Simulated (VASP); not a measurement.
**TlS: single point with PBEsol**

The system is TlS.

```
CELL_PARAMETERS angstrom
4.25571 0.00000 0.00000
-2.12786 3.68556 0.00000
0.00000 0.00000 9.75949
ATOMIC_POSITIONS crystal
Tl 0.34139 0.99914 0.33172
Tl 0.00221 0.34511 0.66918
Tl 0.65749 0.65642 0.00086
S 0.23259 0.01489 0.83138
S 0.98484 0.21154 0.16575
S 0.78961 0.79484 0.49691
```

The cell was built by a generator and needn't be a form met in nature.

```
Program             : VASP 6.6.1
Task                : single point
Functional          : PBEsol
Potentials or basis : VASP PAW PBE potentials, release 64 (Tl_d, S)
Cutoff              : 520 eV
k mesh              : 4 × 4 × 2
Occupations         : methfessel-paxton, width 0.01 eV
Spin                : no spin polarisation
```

- Pressure: 0.0 GPa
- Largest force: 1.203 eV/Å
- Band gap on the k mesh: none (metal or under the smearing width)

Forces on the atoms (eV/Å):
```
Tl   0.760 -0.020 -0.097
Tl  -0.597  0.667  0.007
Tl  -0.353 -0.664 -0.230
S    1.191 -0.154  0.069
S   -0.428  0.942  0.165
S   -0.572 -0.772  0.086
```

Stress tensor (GPa, compression positive):
```
-1.26  0.15 -0.07
 0.15 -2.00  0.04
-0.07  0.04  3.39
```

Levels at points of the mesh, in eV from the Fermi level:
```
           k point  band 26  band 27  band 28  band 29  band 30  band 31
(0.00, 0.00, 0.00)    -1.41    -1.38    -1.14     0.43     0.53     2.89
(0.50, 0.00, 0.00)    -1.85    -1.70    -1.43     0.02     0.59     2.50
(0.00, 0.50, 0.00)    -1.82    -1.68    -1.40    -0.04     0.48     2.53
(0.50, 0.50, 0.00)    -1.85    -1.69    -1.43     0.12     0.56     2.48
(0.00, 0.00, 0.50)    -1.33    -1.31    -0.60    -0.58     1.38     1.67
(0.50, 0.00, 0.50)    -1.94    -1.78    -0.73    -0.53     1.58     1.70
(0.00, 0.50, 0.50)    -1.94    -1.90    -0.73    -0.58     1.58     1.74
(0.50, 0.50, 0.50)    -1.94    -1.82    -0.62    -0.59     1.58     1.71
```

It took 68 s on 1 thread of AMD EPYC 9R45 (Zen 5) (shared host), peak memory 0.27 GiB.

Caveat: the k mesh is coarse (spacing up to 0.43 Å⁻¹), so the values aren't converged; the PAW data sets were made with another functional, which shifts forces and pressure a little. The run has no spin-orbit coupling, so splittings on Tl are missing.
